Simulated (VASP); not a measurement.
VASP runs on WS₂ (2H layered) share one base input (LDA (Ceperley-Alder, Perdew-Zunger), plane waves, VASP's LDA PAW potentials (set 64)) and change the settings named in each case.

INCAR:
```
SYSTEM=WS2
PREC=Accurate; ENCUT=550; LREAL=.FALSE.
LASPH=.TRUE.
EDIFF=1E-7; NELM=100; ALGO=Normal
LMAXMIX=6
ISMEAR=0; SIGMA=0.05
ISIF=2
LWAVE=.FALSE.; LCHARG=.FALSE.
```

File POSCAR:
```
WS2
1
    1.5750000000    -2.7279800000     0.0000000000
    1.5750000000     2.7279800000     0.0000000000
    0.0000000000     0.0000000000    12.3200000000
W S
2 4
Direct
  0.3333330000   0.6666670000   0.2500000000
  0.6666670000   0.3333330000   0.7500000000
  0.3333330000   0.6666670000   0.8780000000
  0.6666670000   0.3333330000   0.3780000000
  0.6666670000   0.3333330000   0.1220000000
  0.3333330000   0.6666670000   0.6220000000
```

**KPOINTS**
```
Automatic mesh
0
Gamma
  7 7 2
```

POTCAR, in this order: W_sv S (LDA.64 set). Program: vasp_std.

| change | electronic steps |
|---|---|
| base run | 16 |
| LOPTICS = .TRUE., NBANDS = 27, NEDOS = 601 | 15 |
| LOPTICS = .TRUE., NBANDS = 28, NEDOS = 601 | 16 |
| LOPTICS = .TRUE., NBANDS = 30, NEDOS = 601 | 16 |
| LOPTICS = .TRUE., NBANDS = 34, NEDOS = 601 | 16 |
| LOPTICS = .TRUE., NBANDS = 42, NEDOS = 601 | 16 |
| LOPTICS = .TRUE., NBANDS = 58, NEDOS = 601 | 15 |
| LOPTICS = .TRUE., NBANDS = 90, NEDOS = 601 | 15 |
| LOPTICS = .TRUE., NBANDS = 154, NEDOS = 601 | 14 |

The compound is WS2 in the 2H layered structure. The cell was not relaxed at this level.
